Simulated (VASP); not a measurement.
Given:

```
LaMgNi4
1.0
    0.00000     3.53668     3.53668
    3.53668     0.00000     3.53668
    3.53668     3.53668     0.00000
La Mg Ni
1 1 4
Direct
  0.00000   0.00000   0.00000
  0.25000   0.25000   0.25000
  0.62322   0.62322   0.62322
  0.13034   0.62322   0.62322
  0.62322   0.62322   0.13034
  0.62322   0.13034   0.62322
```

Calculation: PBEsol GGA, VASP's PBE PAW potentials (set 64) (plane waves; VASP 6.6.1). Settings: 300 eV cut-off, 6×6×6 Γ-centred mesh, Fermi-Dirac smearing of 0.10 eV, potentials La Mg Ni.

At this cut-off the stress carries a Pulay error, which pulls relaxed volumes low. The run has a spin-polarised start.

Task: The ions, cell shape and volume are relaxed. Predict the relaxed structure.

Result: 
```
LaMgNi4
1.0
    0.00000     3.51399     3.51399
    3.51399     0.00000     3.51399
    3.51399     3.51399     0.00000
La Mg Ni
1 1 4
Cartesian
  0.00000   3.51399   3.51399
  1.75700   1.75700   1.75700
  4.38157   4.38157   4.38157
  4.38157   2.64641   2.64641
  2.64641   2.64641   4.38157
  2.64641   4.38157   2.64641
```
Space group F-43m (216), at a tolerance of 0.03 Å. The cell ends with 0.00 μB, on the sites 0.00 0.00 0.00 0.00 0.00 0.00 μB.

Task: How do energy and volume change from the first to the last step?

Result: The energy (σ→0) changes by -2.4 meV/atom and the volume by -1.9 %, in 5 ionic steps.

```json
[
 {"step": "1", "E(σ→0) (eV)": "-33.4743", "max force (eV/Å)": "0.040", "pressure (GPa)": "-2.33", "volume (Å³)": "88.47"},
 {"step": "2", "E(σ→0) (eV)": "-33.4850", "max force (eV/Å)": "0.032", "pressure (GPa)": "1.46", "volume (Å³)": "85.75"},
 {"step": "3", "E(σ→0) (eV)": "-33.4887", "max force (eV/Å)": "0.035", "pressure (GPa)": "0.06", "volume (Å³)": "86.75"},
 {"step": "4", "E(σ→0) (eV)": "-33.4887", "max force (eV/Å)": "0.036", "pressure (GPa)": "-0.02", "volume (Å³)": "86.78"},
 {"step": "5", "E(σ→0) (eV)": "-33.4888", "max force (eV/Å)": "0.010", "pressure (GPa)": "-0.06", "volume (Å³)": "86.78"}
]
```

The structure comes from a computed database's LaMgNi4 entry; how it stands against other phases isn't given here. This run relaxes it. Symmetry was kept, so distortions that lower it aren't found. The run is one of a series of settings (EDIFFG = -0.01, IBRION = 2, ISIF = 3, NSW = 50 against the base run), some of them coarse on purpose.
